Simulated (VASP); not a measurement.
# LiGeN (P-6m2) in VASP: relaxation of cell and atoms with PBE

Aim: the relaxation of cell and atoms of LiGeN with PBE.

Everything below comes from runs of VASP 6.6.1. Logs are shortened: lines on timing, memory, paths and dates and some standing lists are left out, and cuts for length are marked.

**1. Starting point**

The structure is hexagonal, space group P-6m2 (No. 187). The conventional cell has a = 3.647 Å, b = 3.647 Å, c = 4.155 Å, α = 90.00°, β = 90.00°, γ = 120.00°. Li (site symmetry -6m2) has 6 Ge at 2.96 Å and 6 N at 2.96 Å as nearest neighbours. Ge (site symmetry -6m2) has 3 N at 2.11 Å as nearest neighbours. Around N (site symmetry -6m2) lie 3 Ge at 2.11 Å.

The cell was built by a generator and needn't be a form met in nature.

**2. Relaxation of cell and atoms, PBE**

INCAR reads:

```
PREC     = Normal         # precision mode
ENCUT    = 520            # plane-wave cutoff, eV
EDIFF    = 1E-4           # SCF threshold, eV
ISMEAR   = 0              # smearing method
SIGMA    = 0.15           # smearing width, eV
LREAL    = False          # projectors in reciprocal space
LASPH    = True           # aspherical terms in the spheres
NELM     = 60             # most SCF steps
ALGO     = Fast           # electronic algorithm
ISIF     = 3              # what is computed and relaxed
LWAVE    = False          # write WAVECAR
LCHARG   = False          # write CHGCAR
GGA      = PE             # functional
IBRION   = 2              # ionic algorithm
NSW      = 24             # ionic steps
EDIFFG   = -0.08          # ionic threshold
```

KPOINTS reads:

```
regular mesh
0
Gamma
  5 5 4
```

POSCAR reads:

```
LiGeN
1.0
    3.6467440500      0.0000000000      0.0000000000
   -1.8233720300      3.1581729900      0.0000000000
    0.0000000000      0.0000000000      4.1545368700
Li Ge N
1 1 1
Direct
    0.6666666700      0.3333333300      0.5000000000
    0.3333333300      0.6666666700      0.0000000000
    0.0000000000      0.0000000000      0.0000000000
```

Potentials or basis: VASP PAW PBE potentials, release 64 (Li_sv, Ge_d, N).

The run is started by

```bash
> cat potpaw_PBE.64/Li_sv/POTCAR potpaw_PBE.64/Ge_d/POTCAR potpaw_PBE.64/N/POTCAR > POTCAR
> mpirun -np 1 vasp_std > vasp.out
```

OUTCAR:

```text
PREC = Normal
   ENCUT = 520
   EDIFF = 1E-4
   ISMEAR = 0
   LREAL = False
   LASPH = True
   NELM = 60
   ISIF = 3
   GGA = PE
   IBRION = 2
   NSW = 24
   EDIFFG = -0.08

 ion  position               nearest neighbor table
   1  0.667  0.333  0.500-
   2  0.333  0.667  0.000-   3 2.11   3 2.11   3 2.11
   3  0.000  0.000  0.000-   2 2.11   2 2.11   2 2.11

  LATTYP: Found a hexagonal cell.
 ALAT       =     3.6467440500
 C/A-ratio  =     1.1392455333

  Lattice vectors:

 A1 = (   3.6467440500,   0.0000000000,   0.0000000000)
 A2 = (  -1.8233720300,   3.1581729900,   0.0000000000)
 A3 = (   0.0000000000,   0.0000000000,   4.1545368700)

Analysis of symmetry for initial positions (statically):
=====================================================================
 Subroutine PRICEL returns:
 Original cell was already a primitive cell.

 Routine SETGRP: Setting up the symmetry group for a
 hexagonal supercell.

 Subroutine GETGRP returns: Found 12 space group operations
 (whereof 12 operations were pure point group operations)
 out of a pool of 24 trial point group operations.

The static configuration has the point symmetry D_3h.

Analysis of symmetry for dynamics (positions and initial velocities):
=====================================================================
 Subroutine PRICEL returns:
 Original cell was already a primitive cell.

 Routine SETGRP: Setting up the symmetry group for a
 hexagonal supercell.

 Subroutine GETGRP returns: Found 12 space group operations
 (whereof 12 operations were pure point group operations)
 out of a pool of 24 trial point group operations.

The dynamic configuration has the point symmetry D_3h.

 Subroutine INISYM returns: Found 12 space group operations
 (whereof 12 operations are pure point group operations),
 and found     1 'primitive' translations

----------------------------------------------------------------------------------------

                                     Primitive cell

  volume of cell :      47.8480

  direct lattice vectors                    reciprocal lattice vectors
     3.646744050  0.000000000  0.000000000     0.274217216  0.158319384  0.000000000
    -1.823372030  3.158172990  0.000000000     0.000000000  0.316638767  0.000000000
     0.000000000  0.000000000  4.154536870     0.000000000  0.000000000  0.240700716

  length of vectors
     3.646744050  3.646744054  4.154536870     0.316638767  0.316638767  0.240700716

  position of ions in fractional coordinates (direct lattice)
     0.666666670  0.333333330  0.500000000
     0.333333330  0.666666670  0.000000000
     0.000000000  0.000000000  0.000000000

[... 60 lines left out ...]
   ICHARG =      2    charge: 1-file 2-atom 10-const
   ISPIN  =      1    spin polarized calculation?
   LNONCOLLINEAR =      F non collinear calculations
   LSORBIT =      F    spin-orbit coupling
   LASPH  =      T    aspherical Exc in radial PAW
   ENCUT  =  520.0 eV  38.22 Ry    6.18 a.u.   6.78  6.78  7.72*2*pi/ulx,y,z
   NELM   =     60;   NELMIN=  2; NELMDL= -5     # of ELM steps
   EDIFF  = 0.1E-03   stopping-criterion for ELM
   LREAL  =      F    real-space projection
   EDIFFG = -.8E-01   stopping-criterion for IOM
   NSW    =     24    number of steps for IOM
   IBRION =      2    ionic relax: 0-MD 1-quasi-New 2-CG
   NFREE  =      1    steps in history (QN), initial steepest desc. (CG)
   ISIF   =      3    stress and relaxation
   ISYM   =      2    0-nonsym 1-usesym 2-fastsym
   POTIM  = 0.5000    time-step for ionic-motion
   TEBEG  =    0.0;   TEEND  =   0.0 temperature during run
   PSTRESS=    0.0 pullay stress
   NELECT =      22.0000    total number of electrons
   NUPDOWN=      -1.0000    fix difference up-down
   EMIN   =  10.00;   EMAX   =-10.00  energy-range for DOS
   EFERMI =   0.00;   METHOD = LEGACY
   ISMEAR =     0;   SIGMA  =   0.15  broadening in eV -4-tet -1-fermi 0-gaus
   EFERMI_NEDOS =   21; number of points for ismear=-14 and -15
   IALGO  =     68    algorithm
   IMIX   =      4    mixing-type and parameters
     AMIX     =   0.40;   BMIX     =  1.00
     AMIX_MAG =   1.60;   BMIX_MAG =  1.00
  volume/ion in A,a.u.               =      15.95       107.63
  Fermi-wavevector in a.u.,A,eV,Ry     =   1.263556  2.387774 21.722701  1.596573
  Thomas-Fermi vector in A             =   2.396907
   LORBIT       =      0    0 simple, 1 ext, 2 COOP (PROOUT), +10 PAW based schemes
   GGA     = PE    functional components
   LHFCALC =     F    Hartree Fock is set to
   AEXX    =    0.0000 exact exchange contribution
   IVDW    =     0    specifies the selected vdW correction
   LEPSILON=     F    determine dielectric tensor
   LRPA    =     F    only Hartree local field effects (RPA)
 conjugate gradient relaxation of ions
 non-spin polarized calculation
 RMM-DIIS sequential band-by-band and
 Gauss-broadening in eV      SIGMA  =   0.15
  energy-cutoff  :      520.00
  volume of cell :       47.85
 maximum number of plane-waves:      1302
   NGX = 13   NGY = 13   NGZ = 15

--------------------------------------- Ionic step        1  -------------------------------------------

 number of electron      22.0000037 magnetization

 Free energy of the ion-electron system (eV)
  ---------------------------------------------------
  ext. energy  EPLUGINS =         0.00000000
  ---------------------------------------------------
  free energy    TOTEN  =       -13.73492956 eV

  energy without entropy =      -13.72865940  energy(sigma->0) =      -13.73179448

 E-fermi :   3.7677     XC(G=0):  -9.3263

 val. band max:        3.5802226135   @ k =   0.2000   0.2000   0.2500
 cond. band min:       3.9458658756   @ k =   0.4000  -0.0000   0.2500
 fundamental gap:      0.3656432621
 Fermi energy:         3.7676955905
[... 640 lines left out ...]
      2     -20.2444      2.00000
      3     -20.1924      2.00000
      4     -20.1578      2.00000
      5     -20.1510      2.00000
      6     -20.1490      2.00000
      7     -10.0262      2.00000
      8      -4.6265      2.00000
      9      -1.5307      2.00000
     10       1.1179      2.00000
     11       3.2021      2.00000
     12       6.2463      0.00000
     13       9.1347      0.00000
     14       9.1666      0.00000
     15      10.9361      0.00000

[... ionic steps 4 to 11 ...]

--------------------------------------- Ionic step       12  -------------------------------------------

 number of electron      22.0000011 magnetization

------------------------ aborting loop because EDIFF is reached ----------------------------------------
[... 69 lines left out ...]
--------------------------------------- Ionic step       14  -------------------------------------------

 number of electron      22.0000010 magnetization

 Free energy of the ion-electron system (eV)
  ---------------------------------------------------
  ext. energy  EPLUGINS =         0.00000000
  ---------------------------------------------------
  free energy    TOTEN  =       -13.91724044 eV

  energy without entropy =      -13.91351875  energy(sigma->0) =      -13.91537960

 E-fermi :   5.2175     XC(G=0): -10.2017

 val. band max:        5.0254739260   @ k =   0.2000   0.2000   0.2500
 cond. band min:       5.3747804092   @ k =   0.4000   0.2000   0.0000
 fundamental gap:      0.3493064832
 Fermi energy:         5.2174514849
[... 298 lines left out ...]
  FREE ENERGIE OF THE ION-ELECTRON SYSTEM (eV)
  ---------------------------------------------------
  free  energy   TOTEN  =       -13.9172404424 eV

  energy  without entropy=      -13.9135187508  energy(sigma->0) =      -13.91537960

 reached required accuracy - stopping structural energy minimisation
```

Wall time 26 s (1 thread of Intel Xeon 6975P-C (Granite Rapids), shared host); peak memory 0.13 GiB.

These settings aren't checked as converged: the numbers below hold their error.

What came out:

```
Free energy                            : -13.9172 eV
Relaxed volume                         : 13.19 Å³/atom
Relaxed cell                           : a = 3.543 Å, b = 3.543 Å, c = 3.639 Å, α = 90.00°, β = 90.00°, γ = 120.00°
Space group after relaxing (to 0.05 Å) : P-6m2 (No. 187)
Energy gained by relaxing              : 60.8 meV/atom
Ionic steps                            : 14
Band gap on the k mesh                 : none (metal or under the smearing width)
```

Caveat: the k mesh is coarse (spacing up to 0.40 Å⁻¹), so the values aren't converged; the cutoff is under 1.25 times the usual one of these potentials, so pressure, stress and relaxed cells hold a basis-set (Pulay) error; the volume moved by over 15 % at a fixed basis, so the end points are rough.
